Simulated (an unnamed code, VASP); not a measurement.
# Cross-check of ZnGa3N3O between VASP and the unnamed code

One calculation is typed for both programs; each brings its own data sets. How far apart do they land? The cell is generated by rule, not measured, and may not be a known phase. The cell is taken from a series of runs on this material, whose earlier steps may have relaxed, scaled, displaced or heated it; both programs get it as it stands.

Calculated with the unnamed code; plane waves, with VASP 6.6.1 beside it; PBEsol.

The structure was built from a prototype and need not be the compound's stable phase.

## (1) Set-up

The structure is trigonal, space group P3m1 (No. 156). The conventional cell has a = 3.219 Å, b = 3.219 Å, c = 10.504 Å, α = 90.00°, β = 90.00°, γ = 120.00°. Nearest to Ga lie 1 N at 1.91 Å and 3 O at 1.95 Å. Nearest to Ga lie 4 N at 1.91 to 1.98 Å. Nearest to Ga lie 4 N at 1.92 to 1.99 Å. Nearest to N lie 4 Ga at 1.91 to 1.98 Å. Nearest to N lie 4 Ga at 1.91 to 1.99 Å. N has 3 Zn at 1.91 Å and 1 Ga at 1.92 Å nearest. Farther neighbours and most contacts between anions are not listed.

## (2) VASP: relaxation of cell and atoms, PBEsol, pair 1

The relaxed volume is the usual yardstick between codes: in a stiff, nearly cubic crystal its relative difference is about their pressure difference at one cell divided by the bulk modulus.

Lines of VASP's logs that name or quote its potential files are left out.

File INCAR:

```
SYSTEM = ZnGa3N3O
PREC = Accurate
ENCUT = 600
EDIFF = 1E-07
NELM = 120
ISMEAR = 1
SIGMA = 0.2
LREAL = .FALSE.
ALGO = Normal
GGA = PS
NBANDS = 44
LORBIT = 11
LWAVE = .FALSE.
LCHARG = .FALSE.
ISIF = 3
IBRION = 2
NSW = 80
EDIFFG = -0.005
LASPH = .TRUE.
GGA_COMPAT = .FALSE.
NELMIN = 4
KPAR = 2
```

File POSCAR:

```
ZnGa3N3O
1.0
    3.2191400000      0.0000000000      0.0000000000
   -1.6095700000      2.7878570000      0.0000000000
    0.0000000000      0.0000000000     10.5040190000
Ga N O Zn
3 3 1 1
Direct
    0.3333332736      0.6666665471      0.0063892687
    0.6666667264      0.3333334529      0.2544665047
    0.3333332736      0.6666665471      0.5026909224
    0.3333332736      0.6666665471      0.1882650822
    0.6666667264      0.3333334529      0.4359591315
    0.3333332736      0.6666665471      0.6853811860
    0.6666667264      0.3333334529      0.9513378641
    0.6666667264      0.3333334529      0.7255100167
```

File KPOINTS:

```
Automatic mesh
0
Gamma
12 12 4
0 0 0
```

The projector-augmented-wave data sets are Ga_d, N, O and Zn (PBE family, release 64).

The run is started by

```sh
> mpirun -np 2 vasp_std
```

Numbers of over 12 decimals in the logs are rounded to 6 here.

Log:

```text
[banner, memory and clock lines left out]
running    2 mpi-ranks, on    1 nodes
 distrk:  each k-point on    1 cores,    2 groups
 distr:  one band on    1 cores,    1 groups

 POSCAR found type information on POSCAR GaN O Zn
 POSCAR found :  4 types and       8 ions
|                                                                             |
|               ----> ADVICE to this user running VASP <----                  |
|                                                                             |
|     You enforced a specific xc type in the INCAR file but a different       |
|     [... a line on the potential file left out ...]
|     I HOPE YOU KNOW WHAT YOU ARE DOING!                                     |
|                                                                             |

 LDA part: xc-table for (Slater+PW92), standard interpolation
 POSCAR, INCAR and KPOINTS ok, starting setup
 FFT: planning ... GRIDC
 FFT: planning ... GRID_SOFT
 FFT: planning ... GRID
 WAVECAR not read
 entering main loop
       N       E                     dE             d eps       ncg     rms          rms(c)
DAV:   1     0.827641356953E+03    0.82764E+03   -0.36830E+04  6536   0.317E+03
DAV:   2     0.113280155298E+03   -0.71436E+03   -0.68543E+03  6216   0.747E+02
DAV:   3    -0.413553074094E+02   -0.15464E+03   -0.15043E+03  6908   0.243E+02
DAV:   4    -0.546704573138E+02   -0.13315E+02   -0.13173E+02  7900   0.729E+01
DAV:   5    -0.551020159348E+02   -0.43156E+00   -0.42973E+00  7628   0.130E+01    0.169E+01
DAV:   6    -0.474536076662E+02    0.76484E+01   -0.23906E+01 11332   0.753E+01    0.721E+00
DAV:   7    -0.478531731738E+02   -0.39957E+00   -0.61221E+00  6644   0.159E+01    0.502E+00
DAV:   8    -0.478276525281E+02    0.25521E-01   -0.16653E+00  9788   0.128E+01    0.253E+00
DAV:   9    -0.477289524481E+02    0.98700E-01   -0.49426E-01  9308   0.789E+00    0.115E+00
DAV:  10    -0.477134444032E+02    0.15508E-01   -0.13327E-01  9324   0.448E+00    0.371E-01
DAV:  11    -0.477158152912E+02   -0.23709E-02   -0.30121E-02  7064   0.127E+00    0.140E-01
DAV:  12    -0.477157651027E+02    0.50188E-04   -0.14146E-03  8164   0.414E-01    0.782E-02
DAV:  13    -0.477157746437E+02   -0.95409E-05   -0.45867E-04  7648   0.177E-01    0.495E-02
DAV:  14    -0.477157796345E+02   -0.49909E-05   -0.87597E-05  8632   0.721E-02    0.336E-02
DAV:  15    -0.477157802996E+02   -0.66504E-06   -0.12215E-05  7484   0.371E-02    0.194E-02
DAV:  16    -0.477157771791E+02    0.31204E-05   -0.20588E-05  9872   0.412E-02    0.469E-03
DAV:  17    -0.477157772998E+02   -0.12065E-06   -0.37934E-06  7340   0.145E-02    0.201E-03
DAV:  18    -0.477157773501E+02   -0.50328E-07   -0.45036E-07  6416   0.493E-03
   1 F= -.47715777E+02 E0= -.47713511E+02  d E =-.477158E+02
[...]
2 F= -.47715887E+02 E0= -.47713626E+02  d E =-.110141E-03
[...]
3 F= -.47715901E+02 E0= -.47713638E+02  d E =-.123849E-03
[...]
4 F= -.47715948E+02 E0= -.47713680E+02  d E =-.468940E-04
[...]
5 F= -.47715955E+02 E0= -.47713685E+02  d E =-.541642E-04
[...]
6 F= -.47715965E+02 E0= -.47713695E+02  d E =-.962192E-05
[...]
7 F= -.47715965E+02 E0= -.47713695E+02  d E =-.984427E-05
 curvature:  -0.74 expect dE=-0.734E-05 dE for cont linesearch -0.145E-09
 trial: gam= 0.63435 g(F)=  0.739E-05 g(S)=  0.254E-05 ort =-0.631E-07 (trialstep = 0.108E+01)
 search vector abs. value=  0.180E-04
 bond charge predicted
       N       E                     dE             d eps       ncg     rms          rms(c)
DAV:   1    -0.477159803346E+02   -0.15079E-04   -0.39474E-03  7016   0.416E-01    0.339E-02
DAV:   2    -0.477159743021E+02    0.60325E-05   -0.18564E-04  6852   0.179E-01    0.174E-02
DAV:   3    -0.477159712620E+02    0.30401E-05   -0.20496E-05  9360   0.625E-02    0.931E-03
DAV:   4    -0.477159699567E+02    0.13053E-05   -0.54601E-06  7896   0.367E-02    0.409E-03
DAV:   5    -0.477159697443E+02    0.21234E-06   -0.16048E-06  8200   0.136E-02    0.810E-04
DAV:   6    -0.477159697863E+02   -0.42026E-07   -0.42078E-07  6044   0.596E-03
   8 F= -.47715970E+02 E0= -.47713699E+02  d E =-.457876E-05
 trial-energy change:   -0.000005  1 .order   -0.000005   -0.000011    0.000001
 step:   0.9955(harm=  1.0127)  dis= 0.00054  next Energy=   -47.715970 (dE=-0.461E-05)
 reached required accuracy - stopping structural energy minimisation
```

Parts of OUTCAR (step 2):

```text
ion  position               nearest neighbor table
   1  0.333  0.667  0.006-   4 1.91   7 1.95   7 1.95   7 1.95
   2  0.667  0.333  0.254-   5 1.91   4 1.98   4 1.98   4 1.98
   3  0.333  0.667  0.503-   6 1.92   5 1.99   5 1.99   5 1.99
   4  0.333  0.667  0.188-   1 1.91   2 1.98   2 1.98   2 1.98
   5  0.667  0.333  0.436-   2 1.91   3 1.99   3 1.99   3 1.99
   6  0.333  0.667  0.685-   8 1.91   8 1.91   8 1.91   3 1.92
   7  0.667  0.333  0.951-   1 1.95   1 1.95   1 1.95   8 2.37
   8  0.667  0.333  0.726-   6 1.91   6 1.91   6 1.91   7 2.37

  LATTYP: Found a hexagonal cell.
 ALAT       =     3.2191400000
 C/A-ratio  =     3.2629891834

 Subroutine GETGRP returns: Found  6 space group operations
 (whereof  6 operations were pure point group operations)

The static configuration has the point symmetry C_3v.

 Found     69 irreducible k-points:

   k-points           NKPTS =     69   k-points in BZ     NKDIM =     69   number of bands    NBANDS=     44

   dimension x,y,z NGX =    28 NGY =   28 NGZ =   84
   dimension x,y,z NGXF=    56 NGYF=   56 NGZF=  168

   ENCUT  =  600.0 eV  44.10 Ry    6.64 a.u.   6.43  6.43 20.98*2*pi/ulx,y,z

   NELECT =      72.0000    total number of electrons

 k-points in reciprocal lattice and weights: Automatic mesh
   0.00000000  0.00000000  0.00000000       0.002
   0.08333333 -0.00000000  0.00000000       0.010
   0.16666667 -0.00000000  0.00000000       0.010
   0.25000000 -0.00000000  0.00000000       0.010
   0.33333333 -0.00000000  0.00000000       0.010
   0.41666667  0.00000000  0.00000000       0.010
   0.50000000 -0.00000000  0.00000000       0.005
   0.08333333  0.08333333  0.00000000       0.010
   0.16666667  0.08333333  0.00000000       0.021
[...]
0.33333333  0.25000000  0.50000000       0.021
   0.33333333  0.33333333  0.50000000       0.003

 average (electrostatic) potential at core
       1 -65.8653       2 -64.7455       3 -64.0084       4 -63.7573       5 -63.0247
       6 -62.1852       7 -72.0176       8 -32.3705

 E-fermi :   5.7025

 k-point     1 :       0.0000    0.0000    0.0000
  band No.  band energies     occupation
    ...
     31       2.9924      2.00000
     32       3.6163      2.00000
     33       3.8756      2.00000
     34       3.8756      2.00000
     35       4.3235      2.00000
     36       6.0907     -0.01926
     37       6.0907     -0.01926
     38       7.1167     -0.00000
     39       7.9672     -0.00000
     40       9.3650     -0.00000
    ...

 k-point     2 :       0.0833   -0.0000    0.0000
  band No.  band energies     occupation
    ...
     32       3.3124      2.00000
     33       3.5873      2.00000
     34       3.7863      2.00000
     35       4.7596      2.00000
     36       5.6890      1.11423
     37       5.9658     -0.06864
     38       7.5102     -0.00000
     39       8.3323     -0.00000
     40       9.6316     -0.00000
     41      11.9116      0.00000
    ...

 k-point     3 :       0.1667   -0.0000    0.0000
  band No.  band energies     occupation
    ...
     33       3.4520      2.00000
     34       3.5500      2.00000
     35       4.6736      2.00000
     36       5.6331      1.54996
     37       5.6590      1.35904
     38       8.2288     -0.00000
     39       8.9608     -0.00000
     40      10.0734      0.00000
     41      11.0716      0.00000
     42      11.8553      0.00000
    ...

  Total        0.0081971      0.0081971     -0.0059008      0.0000000      0.0000000      0.0000000
  in kB        0.1393394      0.1393394     -0.1003061      0.0000000      0.0000000      0.0000000
  external PRESSURE =       0.0594576 kB  Pullay stress =       0.0000000 kB

  energy-cutoff  :      600.00
  volume of cell :       94.25
      direct lattice vectors                 reciprocal lattice vectors
     3.219433511  0.000000000  0.000000000     0.310613652  0.179332877  0.000000000
    -1.609716756  2.788111188  0.000000000    -0.000000000  0.358665753 -0.000000000
    -0.000000000  0.000000000 10.500426618    -0.000000000 -0.000000000  0.095234226

 POSITION                                       TOTAL-FORCE (eV/Angst)
 -----------------------------------------------------------------------------------
      0.00000      1.85874      0.06813         0.000000      0.000000     -0.001211
      1.60972      0.92937      2.67225        -0.000000      0.000000     -0.000914
      0.00000      1.85874      5.27773        -0.000000      0.000000      0.000699
      0.00000      1.85874      1.97709         0.000000      0.000000     -0.000698
      1.60972      0.92937      4.57690         0.000000      0.000000      0.002095
      0.00000      1.85874      7.19450        -0.000000      0.000000      0.000478
      1.60972      0.92937      9.98709         0.000000     -0.000000     -0.001536
      1.60972      0.92937      7.62290        -0.000000      0.000000      0.001087
 -----------------------------------------------------------------------------------
    total drift:                                0.000004     -0.000137     -0.000202

  FREE ENERGIE OF THE ION-ELECTRON SYSTEM (eV)
  ---------------------------------------------------
  free  energy   TOTEN  =       -47.7159697863 eV

  energy  without entropy=      -47.7091588011  energy(sigma->0) =      -47.71369946

 reached required accuracy - stopping structural energy minimisation

 total charge
# of ion       s       p       d       tot
------------------------------------------
    1        0.784   0.762  10.174  11.720
    2        0.791   0.877  10.168  11.836
    3        0.790   0.871  10.167  11.829
    4        1.222   2.477   0.000   3.699
    5        1.220   2.476   0.000   3.696
    6        1.223   2.467   0.000   3.689
    7        1.569   3.422   0.000   4.990
    8        0.585   0.616   9.854  11.055
--------------------------------------------------
tot          8.184  13.967  40.363  62.514

[... 3 further parts left out ...]
```

CONTCAR:

```
ZnGa3N3O
   1.00000000000000
     3.2194335113227828    0.0000000000000000    0.0000000000000000
    -1.6097167556613914    2.7881111882568268    0.0000000000000000
    -0.0000000000000000    0.0000000000000000   10.5004266179912022
  Ga              N               O               Zn
     3     3     1     1
Direct
     0.3333332735999974    0.6666665471000002    0.0064879361286109
     0.6666667264000026    0.3333334528999998    0.2544899920556541
     0.3333332735999974    0.6666665471000002    0.5026208571842830
     0.3333332735999974    0.6666665471000002    0.1882867671711298
     0.6666667264000026    0.3333334528999998    0.4358773311371466
     0.3333332735999974    0.6666665471000002    0.6851627573382031
     0.6666667264000026    0.3333334528999998    0.9511129613429787
     0.6666667264000026    0.3333334528999998    0.7259613739419829
```

The run keeps the 6 symmetry operations of its start, so it cannot find a distortion of lower symmetry.

(Continued in part 2 of 2.)

[Lines on the potential files, build, host, timing and source positions are cut from VASP's logs without a mark.]

[Logs are printed without paths, hosts, clocks, repeated set-up lines and the standing remarks that a program may print on its own settings, such as how far it seeks lower states.]

[Hosts, paths, dates, database ids (printed as entryN), source tags and the programs' standing remarks are cut or masked in the printed files.]

[VASP runs that did not converge can be left out without a line of their own.]
